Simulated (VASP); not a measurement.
Here is the system:

```
CELL_PARAMETERS angstrom
      2.16515    -3.75014     0.00000
      2.16515     3.75014     0.00000
      0.00000     0.00000     7.40816
ATOMIC_POSITIONS crystal
  Cd 0.00000 0.00000 0.00000
  I  0.33333 0.66667 0.23190
  I  0.66667 0.33333 0.76810
```

Level of theory: PBE GGA, VASP's PBE PAW potentials (set 64) (plane waves; VASP). Settings: 480 eV cut-off, 8×8×6 Γ-centred mesh, Gaussian smearing of 0.050 eV, potentials Cd I.

Without a dispersion term in the relaxation, distances and binding between the weakly bound layers, chains or molecules are unreliable, and so is what depends on them.

Each row applies one change to this cell, which was relaxed at other settings and keeps the small stress of the first row; at a fixed cut-off the stress holds a Pulay part, so it need not integrate to ΔE exactly. Stress is in GPa, positive when the cell is compressed.

| change | ΔE (meV/atom) | σxx | σyy | σzz | largest shear component, with its sign (GPa) |
|---|---|---|---|---|---|
| none | 0.0 | 0.12 | 0.12 | 0.19 | 0.00 |
| isotropic strain of +0.5 % with the ions relaxed | -0.2 | -0.13 | -0.13 | 0.12 | 0.00 |
| isotropic strain of -0.5 % with the ions relaxed | 0.8 | 0.35 | 0.35 | 0.22 | 0.00 |
| isotropic strain of +1.0 % with the ions relaxed | 0.2 | -0.34 | -0.34 | 0.09 | 0.00 |
| isotropic strain of -1.0 % with the ions relaxed | 2.4 | 0.60 | 0.60 | 0.29 | 0.00 |
| isotropic strain of +1.5 % with the ions relaxed | 1.2 | -0.54 | -0.54 | 0.06 | 0.00 |
| isotropic strain of -1.5 % with the ions relaxed | 4.6 | 0.88 | 0.88 | 0.36 | 0.00 |
| isotropic strain of +2.0 % with the ions relaxed | [?] | [?] | [?] | [?] | [?] |
| isotropic strain of -2.0 % with the ions relaxed | 7.7 | 1.18 | 1.18 | 0.45 | 0.00 |
| isotropic strain of +2.5 % with the ions relaxed | [?] | [?] | [?] | [?] | [?] |
| isotropic strain of -2.5 % with the ions relaxed | 11.5 | 1.49 | 1.49 | 0.55 | 0.00 |
| isotropic strain of +3.0 % with the ions relaxed | 7.4 | -1.07 | -1.07 | -0.02 | 0.00 |
| isotropic strain of -3.0 % with the ions relaxed | 16.2 | 1.82 | 1.82 | 0.67 | 0.00 |

**Question.** Fill in the missing entries.

**Answer.** 
- isotropic strain of +2.0 % with the ions relaxed, ΔE (meV/atom): 2.7
- isotropic strain of +2.0 % with the ions relaxed, σxx: -0.72
- isotropic strain of +2.0 % with the ions relaxed, σyy: -0.72
- isotropic strain of +2.0 % with the ions relaxed, σzz: 0.04
- isotropic strain of +2.0 % with the ions relaxed, largest shear component, with its sign (GPa): 0.00
- isotropic strain of +2.5 % with the ions relaxed, ΔE (meV/atom): 4.8
- isotropic strain of +2.5 % with the ions relaxed, σxx: -0.89
- isotropic strain of +2.5 % with the ions relaxed, σyy: -0.89
- isotropic strain of +2.5 % with the ions relaxed, σzz: 0.02
- isotropic strain of +2.5 % with the ions relaxed, largest shear component, with its sign (GPa): 0.00

Failed runs are left out, and for metals the shear rows, which the mesh's noise covers.

The compound is CdI2 in the 1T layered structure.
